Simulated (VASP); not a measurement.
Wanted: the native input for a VASP 6.6.1 run.

| Property | Result |
| --- | --- |
| Task | single point |
| Functional | r2SCAN |
| Potentials or basis | VASP PAW PBE potentials, release 64 (Fe, B, S) |
| Cutoff | 520 eV |
| k mesh | 5 × 5 × 5 |
| Occupations | gaussian, width 0.0215 eV |
| Spin | no spin polarisation |
| Dipole correction | no |
| Further INCAR settings | ALGO = Normal; EDIFF = 1e-06; NBANDS = 47 |

FeBS4:

```
Fe B S
1.0
    -3.78157    3.78157    3.33240
     3.78157   -3.78157    3.33240
     3.78157    3.78157   -3.33240
Fe B S
2 2 8
Cartesian
  0.0000 5.6724 0.8331
  3.7816 -1.8908 2.4993
  0.0000 1.8908 2.4993
  3.7816 1.8908 0.8331
  0.0000 0.5385 1.3290
  5.1339 1.8908 -0.3372
  0.0000 3.2431 1.3290
  2.4293 1.8908 -0.3372
  3.7816 3.2431 2.0034
  1.3523 1.8908 3.6696
  3.7816 0.5385 2.0034
  -1.3523 1.8908 3.6696
```

The cell was built by a generator and needn't be a form met in nature.

These files were run (other wordings do the same):

POSCAR

```
FeBS4
1.0
   -3.7815701400      3.7815701400      3.3324025200
    3.7815701400     -3.7815701400      3.3324025200
    3.7815701400      3.7815701400     -3.3324025200
Fe B S
2 2 8
Direct
    0.8750000000      0.1250000000      0.7500000000
    0.1250000000      0.8750000000      0.2500000000
    0.6250000000      0.3750000000      0.2500000000
    0.3750000000      0.6250000000      0.7500000000
    0.2706000000      0.1994000000      0.0712000000
    0.1994000000      0.6282000000      0.9288000000
    0.6282000000      0.1994000000      0.4288000000
    0.1994000000      0.2706000000      0.5712000000
    0.7294000000      0.8006000000      0.9288000000
    0.8006000000      0.7294000000      0.4288000000
    0.3718000000      0.8006000000      0.5712000000
    0.8006000000      0.3718000000      0.0712000000
```

INCAR.step1

```
PREC = Accurate ; ENCUT = 520
ISMEAR = 0 ; SIGMA = 0.0215
LREAL = False ; LASPH = True
NELM = 100 ; NBANDS = 47
GGA = PE ; ALGO = Normal
EDIFF = 1E-4 ; LWAVE = True
LCHARG = False
```

INCAR.step2

```
PREC = Accurate ; ENCUT = 520
EDIFF = 1E-6 ; ISMEAR = 0
SIGMA = 0.0215 ; LREAL = False
LASPH = True ; NELM = 100
ALGO = Normal ; ISIF = 2
LWAVE = False ; LCHARG = True
METAGGA = R2SCAN ; LMIXTAU = True
LELF = True ; LVHAR = True
NBANDS = 47 ; ISTART = 1
```

KPOINTS

```
Automatic mesh
0
Gamma
  5 5 5
```

Potentials or basis: VASP PAW PBE potentials, release 64 (Fe, B, S).

Run with:

```sh
$ cat potpaw_PBE.64/Fe/POTCAR potpaw_PBE.64/B/POTCAR potpaw_PBE.64/S/POTCAR > POTCAR
$ cp INCAR.step1 INCAR
$ mpirun -np 1 vasp_std > vasp.out
$ cp INCAR.step2 INCAR
$ mpirun -np 1 vasp_std > vasp.out
```

Results of the run:

```yaml
Pressure: 2.9 GPa
Largest_force: 2.973 eV/Å
Band_gap_on_the_k_mesh: none (metal or under the smearing width)
```

Caveat: the PAW data sets were made with another functional, which shifts forces and pressure a little; the run has no spin polarisation.

Run time: 9.9 min on 1 thread of AMD EPYC 9R45 (Zen 5), with other jobs on the host, peak memory 0.4 GiB.
